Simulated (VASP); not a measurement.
Computed with LDA (Ceperley-Alder, Perdew-Zunger), VASP's LDA PAW potentials (set 64) (plane waves; VASP 6.6.1).

A VASP calculation is set up with these files.

### KPOINTS
```
K-points
0
G
14 14 14
0 0 0
```

### INCAR
```
SYSTEM = Au
SIGMA = 0.1
NSW = 60   ! most ionic steps
LWAVE = .False.
NELM = 100   ! most electronic steps
PREC = Accurate
LREAL = .False.
IBRION = 2   ! conjugate gradients
ISIF = 3
EDIFF = 1E-6   ! SCF stop (eV)
ENCUT = 400   ! plane-wave cut-off (eV)
EDIFFG = -0.01   ! ionic stop
LCHARG = .False.
LASPH = .True.
ALGO = Normal
LMAXMIX = 6   ! l cut-off of mixed one-centre charges
ISMEAR = 1   ! Methfessel-Paxton
```

### POSCAR
```
Au
1.0
  0.0000000000   2.0260051968   2.0260051968
  2.0260051968   0.0000000000   2.0260051968
  2.0260051968   2.0260051968   0.0000000000
Au
1
Cartesian
  0.0000000000   0.0000000000   0.0000000000
```

POTCAR, in this order: Au (LDA.64 set). Program: vasp_std.

Output of the run:

**OUTCAR**
```
 ion  position               nearest neighbor table
   1  0.000  0.000  0.000-
  LATTYP: Found a face centered cubic cell.
 ALAT       =     4.0520103936
 Subroutine PRICEL returns:
 Original cell was already a primitive cell.
 Subroutine GETGRP returns: Found 48 space group operations
The static configuration has the point symmetry O_h .
The dynamic configuration has the point symmetry O_h .
 Subroutine INISYM returns: Found 48 space group operations
 Subroutine IBZKPT returns following result:
 Found    104 irreducible k-points:

 Following reciprocal coordinates:
            Coordinates               Weight
  0.000000  0.000000  0.000000      1.000000
  0.071429  0.000000  0.000000      8.000000
  0.142857  0.000000  0.000000      8.000000
  0.214286  0.000000  0.000000      8.000000
  0.285714  0.000000  0.000000      8.000000
  0.357143  0.000000  0.000000      8.000000
  0.428571  0.000000  0.000000      8.000000
  0.500000  0.000000  0.000000      4.000000
  0.071429  0.071429  0.000000      6.000000
  0.142857  0.071429  0.000000     24.000000
  0.214286  0.071429  0.000000     24.000000
  0.285714  0.071429  0.000000     24.000000
  0.357143  0.071429  0.000000     24.000000
  0.428571  0.071429  0.000000     24.000000
  0.500000  0.071429  0.000000     24.000000
 -0.428571  0.071429  0.000000     24.000000
 -0.357143  0.071429  0.000000     24.000000
 -0.285714  0.071429  0.000000     24.000000
 -0.214286  0.071429  0.000000     24.000000
 -0.142857  0.071429  0.000000     24.000000
 -0.071429  0.071429  0.000000     12.000000
  0.142857  0.142857  0.000000      6.000000
  0.214286  0.142857  0.000000     24.000000
  0.285714  0.142857  0.000000     24.000000
  0.357143  0.142857  0.000000     24.000000
  0.428571  0.142857  0.000000     24.000000
  0.500000  0.142857  0.000000     24.000000
 -0.428571  0.142857  0.000000     24.000000
 -0.357143  0.142857  0.000000     24.000000
 -0.285714  0.142857  0.000000     24.000000
 -0.214286  0.142857  0.000000     24.000000
 -0.142857  0.142857  0.000000     12.000000
  0.214286  0.214286  0.000000      6.000000
  0.285714  0.214286  0.000000     24.000000
  0.357143  0.214286  0.000000     24.000000
  0.428571  0.214286  0.000000     24.000000
  0.500000  0.214286  0.000000     24.000000
 -0.428571  0.214286  0.000000     24.000000
 -0.357143  0.214286  0.000000     24.000000
 -0.285714  0.214286  0.000000     24.000000
   k-points           NKPTS =    104   k-points in BZ     NKDIM =    104   number of bands    NBANDS=      9
   number of dos      NEDOS =    301   number of ions     NIONS =      1
   total plane-waves  NPLWV =   8000
   dimension x,y,z NGX =    20 NGY =   20 NGZ =   20
   dimension x,y,z NGXF=    40 NGYF=   40 NGZF=   40
   ions per type =               1
   PREC   = accura    normal or accurate (medium, high low for compatibility)
   ISTART =      0    job   : 0-new  1-cont  2-samecut
   ICHARG =      2    charge: 1-file 2-atom 10-const
   ISPIN  =      1    spin polarized calculation?
   LNONCOLLINEAR =      F non collinear calculations
   LSORBIT =      F    spin-orbit coupling
   INIWAV =      1    electr: 0-lowe 1-rand  2-diag
   ENCUT  =  400.0 eV  29.40 Ry    5.42 a.u.   4.67  4.67  4.67*2*pi/ulx,y,z
   NELM   =    100;   NELMIN=  2; NELMDL= -5     # of ELM steps
   EDIFF  = 0.1E-05   stopping-criterion for ELM
   LREAL  =      F    real-space projection
   NLSPLINE    = F    spline interpolate recip. space projectors
   LMAXMIX     =    6 max onsite mixed and CHGCAR
   VOSKOWN=      0    Vosko Wilk Nusair interpolation
...
```

### OSZICAR
```
       N       E                     dE             d eps       ncg     rms          rms(c)
DAV:   1     0.298933411384E+02    0.29893E+02   -0.50743E+03  2233   0.872E+02
DAV:   2    -0.451288834451E+01   -0.34406E+02   -0.32162E+02  1945   0.170E+02
DAV:   3    -0.476882113315E+01   -0.25593E+00   -0.25574E+00  2213   0.149E+01
DAV:   4    -0.476947598033E+01   -0.65485E-03   -0.65483E-03  2091   0.788E-01
DAV:   5    -0.476947996911E+01   -0.39888E-05   -0.39888E-05  2171   0.607E-02    0.104E+01
DAV:   6    -0.447093684195E+01    0.29854E+00   -0.96537E-01  1907   0.948E+00    0.638E+00
DAV:   7    -0.444643895306E+01    0.24498E-01   -0.85256E-02  1997   0.272E+00    0.290E+00
DAV:   8    -0.444298568649E+01    0.34533E-02   -0.21775E-03  2015   0.574E-01    0.248E-01
DAV:   9    -0.444298419576E+01    0.14907E-05   -0.66575E-06  2084   0.299E-02    0.716E-03
DAV:  10    -0.444298540645E+01   -0.12107E-05   -0.85023E-07  1751   0.879E-03    0.519E-04
DAV:  11    -0.444298541451E+01   -0.80603E-08   -0.19475E-08   961   0.156E-03
   1 F= -.44429854E+01 E0= -.44431020E+01  d E =-.444299E+01
```

### OUTCAR
```
------------------------ aborting loop because EDIFF is reached ----------------------------------------
  FORCE on cell =-STRESS in cart. coord.  units (eV):
  Direction    XX          YY          ZZ          XY          YZ          ZX
  --------------------------------------------------------------------------------------
  Total       -0.0094715     -0.0094715     -0.0094715      0.0000000     -0.0000000      0.0000000
  in kB       -0.9123812     -0.9123812     -0.9123812      0.0000000     -0.0000000      0.0000000
  external PRESSURE =      -0.9123812 kB  Pullay stress =       0.0000000 kB
  volume of cell :       16.63
      direct lattice vectors                 reciprocal lattice vectors
     0.000000000  2.026005197  2.026005197    -0.246791075  0.246791075  0.246791075
     2.026005197  0.000000000  2.026005197     0.246791075 -0.246791075  0.246791075
     2.026005197  2.026005197  0.000000000     0.246791075  0.246791075 -0.246791075
 POSITION                                       TOTAL-FORCE (eV/Angst)
 -----------------------------------------------------------------------------------
      0.00000      0.00000      0.00000         0.000000      0.000000      0.000000
 -----------------------------------------------------------------------------------
    total drift:                               -0.000000     -0.000000     -0.000000
  FREE ENERGIE OF THE ION-ELECTRON SYSTEM (eV)
  ---------------------------------------------------
  free  energy   TOTEN  =        -4.4429854145 eV

  energy  without entropy=       -4.4433350585  energy(sigma->0) =       -4.44310196

 reached required accuracy - stopping structural energy minimisation
```
(Selected blocks of OUTCAR.)

The compound is Au in the fcc structure. It was relaxed first. The start is the result of an earlier pass.
